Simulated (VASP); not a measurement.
Calculation: revPBE GGA, VASP's PBE PAW potentials (set 64) (plane waves; VASP).

VASP ran on this input.

### INCAR
```
SYSTEM=MgB2
PREC=Accurate; ENCUT=520; LREAL=.FALSE.
LASPH=.TRUE.; ICHARG=11
EDIFF=1E-7; NELM=100; ALGO=Normal
ISMEAR=0; SIGMA=0.05
GGA=RE
LWAVE=.FALSE.; LCHARG=.FALSE.; LORBIT=11
```

**KPOINTS**
```
k-points along high-symmetry lines
10
Line-mode
Reciprocal
  0.000000   0.000000   0.000000 ! GAMMA
  0.000000   0.500000   0.000000 ! M

  0.000000   0.500000   0.000000 ! M
 -0.333333   0.666667   0.000000 ! K

 -0.333333   0.666667   0.000000 ! K
  0.000000   0.000000   0.000000 ! GAMMA

  0.000000   0.000000   0.000000 ! GAMMA
  0.000000   0.000000   0.500000 ! A

  0.000000   0.000000   0.500000 ! A
  0.000000   0.500000   0.500000 ! L

  0.000000   0.500000   0.500000 ! L
 -0.333333   0.666667   0.500000 ! H

 -0.333333   0.666667   0.500000 ! H
  0.000000   0.000000   0.500000 ! A

  0.000000   0.500000   0.500000 ! L
  0.000000   0.500000   0.000000 ! M

 -0.333333   0.666667   0.500000 ! H
 -0.333333   0.666667   0.000000 ! K
```

POSCAR:
```
MgB2
1
    1.5477267528    -2.6807408718     0.0000000000
    1.5477267528     2.6807408718     0.0000000000
   -0.0000000000    -0.0000000000     3.5263519823
Mg B
1 2
Direct
  0.0000000000   0.0000000000   1.0000000000
  0.3333330000   0.6666670000   0.5000000000
  0.6666670000   0.3333330000   0.5000000000
```

POTCAR, in this order: Mg B (PBE.64 set). Program: vasp_std. Read from the step before: CHGCAR.

Output of the run:

**OSZICAR**
```
       N       E                     dE             d eps       ncg     rms          rms(c)
DAV:   1     0.578852021837E+01    0.57885E+01   -0.38333E+03  1512   0.832E+02
DAV:   2    -0.135774673252E+02   -0.19366E+02   -0.18387E+02  2144   0.994E+01
DAV:   3    -0.138081072232E+02   -0.23064E+00   -0.22922E+00  1736   0.134E+01
DAV:   4    -0.138086387042E+02   -0.53148E-03   -0.53124E-03  2256   0.588E-01
DAV:   5    -0.138086394566E+02   -0.75239E-06   -0.75141E-06  1800   0.153E-02
DAV:   6    -0.138086394610E+02   -0.43934E-08   -0.48633E-08  2288   0.987E-04
   1 F= -.13808639E+02 E0= -.13807596E+02  d E =-.208620E-02
```

File OUTCAR:
```
 val. band max:        5.8020862785   @ k =   0.0000   0.0000   0.2222

 cond. band min:       5.8421066530   @ k =  -0.0370   0.0741   0.5000



 k-point     1 :       0.0000    0.0000    0.0000
  band No.  band energies     occupation
      1      -7.1041      2.00000
      2       2.4023      2.00000
      3       5.6535      1.99999
      4       5.6536      1.99999
      5       6.9885      0.00000
      6      11.5506      0.00000
      7      11.5507      0.00000
      8      13.2114      0.00000

 k-point     2 :       0.0000    0.0556    0.0000
  band No.  band energies     occupation
      1      -7.0508      2.00000
      2       2.4543      2.00000
      3       5.3669      2.00000
      4       5.5213      2.00000
      5       7.0354      0.00000
      6      11.5206      0.00000
      7      11.7910      0.00000
      8      13.3381      0.00000

 k-point     3 :       0.0000    0.1111    0.0000
  band No.  band energies     occupation
      1      -6.8911      2.00000
      2       2.6100      2.00000
      3       4.6160      2.00000
      4       5.1826      2.00000
      5       7.1811      0.00000
      6      11.3533      0.00000
      7      12.4517      0.00000
      8      13.7240      0.00000

 k-point     4 :       0.0000    0.1667    0.0000
  band No.  band energies     occupation
      1      -6.6259      2.00000
      2       2.8675      2.00000
      3       3.6026      2.00000
      4       4.7487      2.00000
      5       7.4244      0.00000
      6      11.0528      0.00000
      7      13.4153      0.00000
      8      13.6367      0.00000

 k-point     5 :       0.0000    0.2222    0.0000
  band No.  band energies     occupation
      1      -6.2566      2.00000
      2       2.4766      2.00000
      3       3.2237      2.00000
      4       4.3060      2.00000
      5       7.7547      0.00000
      6      10.7174      0.00000
      7      12.6353      0.00000
      8      14.5341      0.00000
...
```

The density is held fixed in this step, so its total energy and stress have no physical meaning. The Fermi level is found from the k-points on the path alone, so the occupations and the band edges printed aren't those of the crystal and show no gap: MgB2 is a metal, with holes in the boron σ bands at Γ (bands 3 and 4 there).

The compound is MgB2 in the AlB2 type structure. It was relaxed first.
